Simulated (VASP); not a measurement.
OSZICAR of a VASP run on Bi (distorted a7):

OSZICAR:
```
       N       E                     dE             d eps       ncg     rms          rms(c)
DAV:   1     0.332797175207E+03    0.33280E+03   -0.11839E+04 16496   0.814E+02
DAV:   2     0.309819068242E+02   -0.30182E+03   -0.28421E+03 15702   0.296E+02
DAV:   3    -0.631200537977E+01   -0.37294E+02   -0.36845E+02 18080   0.982E+01
DAV:   4    -0.763648417983E+01   -0.13245E+01   -0.13229E+01 19388   0.204E+01
DAV:   5    -0.768657191444E+01   -0.50088E-01   -0.50082E-01 22584   0.361E+00    0.113E+00
DAV:   6    -0.768185834878E+01    0.47136E-02   -0.12468E-02 22142   0.758E-01    0.672E-01
DAV:   7    -0.768040494120E+01    0.14534E-02   -0.89385E-03 22668   0.676E-01    0.110E-01
DAV:   8    -0.768063288373E+01   -0.22794E-03   -0.12754E-03 19170   0.251E-01    0.241E-02
DAV:   9    -0.768065625598E+01   -0.23372E-04   -0.57665E-05 20344   0.386E-02    0.700E-03
DAV:  10    -0.768065501279E+01    0.12432E-05   -0.37290E-06 19094   0.121E-02    0.221E-03
DAV:  11    -0.768065550191E+01   -0.48912E-06   -0.49439E-07 14792   0.360E-03
   1 F= -.76806555E+01 E0= -.76807069E+01  d E =0.154205E-03
```

Question: Which electronic solver shows in the log?

Answer: It is blocked Davidson (ALGO = Normal, or the opening steps of other solvers). The INCAR had ALGO = Normal.

Question: Can the final energy be trusted as converged?

Answer: The run converged. It stopped with EDIFF = 1E-6, NELM = 100 (PBE GGA, plane waves, VASP's PBE PAW potentials (set 64)).

The crystal is Bi in a distorted a7 structure: the cell is strained and an atom is moved off its ideal site, which lowers the symmetry to C2/m. The cell was not relaxed at this level. The run is one of a series of settings (NBANDS = 38 against the base run), some of them coarse on purpose.
